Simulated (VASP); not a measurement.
VASP runs on Te (atoms displaced from the space group 152 structure) share one base input (LDA (Ceperley-Alder, Perdew-Zunger), plane waves, VASP's LDA PAW potentials (set 64)) and change the settings named in each case.

**INCAR**
```
ALGO = Normal
EDIFF = 1E-6
ENCUT = 300
ISIF = 2
ISMEAR = 0
LASPH = .True.
LCHARG = .False.
LMAXMIX = 4
LREAL = .False.
LWAVE = .False.
NELM = 100
PREC = Accurate
SIGMA = 0.1
SYSTEM = Te
```

KPOINTS:
```
Automatic mesh
0
G
  6 6 4
0 0 0
```

**POSCAR**
```
Te
1
    4.6013500000     0.0000000000     0.0000000000
   -2.3006750000     3.9848860000     0.0000000000
    0.0000000000     0.0000000000     5.9000600000
Te
3
Direct
  0.2591570000   0.0001410000   0.3285940000
 -0.0015860000   0.2588040000   0.6733630000
  0.7424290000   0.7410550000  -0.0019570000
```

POTCAR, in this order: Te (LDA.64 set). Program: vasp_std.

```json
[
 {"change": "base run", "E(σ→0) (eV/atom)": "-3.7434", "pressure (GPa)": "-2.71", "largest force (eV/Å)": "0.310", "gap on the mesh (eV)": "0.24", "−TS (eV)": "-0.0004"},
 {"change": "EDIFF = 1E-09, ENCUT = 420, KPOINTS 9×9×6 Γ-centred mesh", "E(σ→0) (eV/atom)": "-3.7445", "pressure (GPa)": "-2.72", "largest force (eV/Å)": "0.311", "gap on the mesh (eV)": "0.24", "−TS (eV)": "-0.0001"},
 {"change": "ENCUT = 240, GGA = PS, KPOINTS 2×2×2 Γ-centred mesh, POTCAR Te (PBE.64 set)", "E(σ→0) (eV/atom)": "-3.3340", "pressure (GPa)": "-0.92", "largest force (eV/Å)": "0.553", "gap on the mesh (eV)": "-", "−TS (eV)": "-0.0001"},
 {"change": "EDIFF = 1E-03, ENCUT = 150, KPOINTS 4×4×4 Γ-centred mesh", "E(σ→0) (eV/atom)": "-3.7396", "pressure (GPa)": "-2.96", "largest force (eV/Å)": "0.318", "gap on the mesh (eV)": "-", "−TS (eV)": "0.0000"},
 {"change": "ENCUT = 150, ISMEAR = -1, SIGMA = 0.5, KPOINTS 2×2×2 Γ-centred mesh shifted by (0.5, 0.5, 0.5)", "E(σ→0) (eV/atom)": "-3.6631", "pressure (GPa)": "-1.47", "largest force (eV/Å)": "0.503", "gap on the mesh (eV)": "-", "−TS (eV)": "-1.4237"},
 {"change": "ENCUT = 180, GGA = PS, KPOINTS 3×3×3 Γ-centred mesh, POTCAR Te (PBE.64 set)", "E(σ→0) (eV/atom)": "-3.4713", "pressure (GPa)": "-1.84", "largest force (eV/Å)": "0.322", "gap on the mesh (eV)": "0.64", "−TS (eV)": "0.0000"},
 {"change": "AEXX = 0.2, AGGAC = 0.81, AGGAX = 0.72, ALDAC = 0.19, GGA = B3, HFRCUT = -1, ISYM = 3, LHFCALC = .TRUE., PRECFOCK = Fast, KPOINTS 3×3×3 Γ-centred mesh, POTCAR Te (PBE.64 set)", "E(σ→0) (eV/atom)": "-3.6524", "pressure (GPa)": "1.48", "largest force (eV/Å)": "0.412", "gap on the mesh (eV)": "1.58", "−TS (eV)": "0.0000"},
 {"change": "AEXX = 0.25, GGA = PE, HFSCREEN = 0.2, ISYM = 3, LHFCALC = .TRUE., PRECFOCK = Fast, KPOINTS 3×3×3 Γ-centred mesh, POTCAR Te (PBE.64 set)", "E(σ→0) (eV/atom)": "…", "pressure (GPa)": "…", "largest force (eV/Å)": "…", "gap on the mesh (eV)": "…", "−TS (eV)": "…"}
]
```

Task: Fill in the missing entries.

Result: 
- AEXX = 0.25, GGA = PE, HFSCREEN = 0.2, ISYM = 3, LHFCALC = .TRUE., PRECFOCK = Fast, KPOINTS 3×3×3 Γ-centred mesh, POTCAR Te (PBE.64 set), E(σ→0) (eV/atom): -3.9592
- AEXX = 0.25, GGA = PE, HFSCREEN = 0.2, ISYM = 3, LHFCALC = .TRUE., PRECFOCK = Fast, KPOINTS 3×3×3 Γ-centred mesh, POTCAR Te (PBE.64 set), pressure (GPa): -1.66
- AEXX = 0.25, GGA = PE, HFSCREEN = 0.2, ISYM = 3, LHFCALC = .TRUE., PRECFOCK = Fast, KPOINTS 3×3×3 Γ-centred mesh, POTCAR Te (PBE.64 set), largest force (eV/Å): 0.489
- AEXX = 0.25, GGA = PE, HFSCREEN = 0.2, ISYM = 3, LHFCALC = .TRUE., PRECFOCK = Fast, KPOINTS 3×3×3 Γ-centred mesh, POTCAR Te (PBE.64 set), gap on the mesh (eV): 1.17
- AEXX = 0.25, GGA = PE, HFSCREEN = 0.2, ISYM = 3, LHFCALC = .TRUE., PRECFOCK = Fast, KPOINTS 3×3×3 Γ-centred mesh, POTCAR Te (PBE.64 set), −TS (eV): 0.0000

Energies of different potentials or functionals have different zeros. The 3×3×3 mesh has no points at kz = 1/2 and so misses the band edges of Te near H: its gaps are well above the true gaps of these functionals and can't be compared with those on the 6×6×4 mesh. The 2×2×2 and 3×3×3 meshes are also too coarse for converged pressures and forces. A dash means that no gap is given, not that the crystal is a metal. Spin–orbit coupling is left out.  The pressure carries a Pulay error in the rows ENCUT = 240, GGA = PS, KPOINTS 2×2×2 Γ-centred mesh, POTCAR Te (PBE.64 set); EDIFF = 1E-03, ENCUT = 150, KPOINTS 4×4×4 Γ-centred mesh; ENCUT = 150, ISMEAR = -1, SIGMA = 0.5, KPOINTS 2×2×2 Γ-centred mesh shifted by (0.5, 0.5, 0.5); ENCUT = 180, GGA = PS, KPOINTS 3×3×3 Γ-centred mesh, POTCAR Te (PBE.64 set).

The structure comes from a computed database's Te entry; how it stands against other phases isn't given here. The cell was not relaxed at this level, atoms are displaced from their ideal sites, and it may have been scaled.
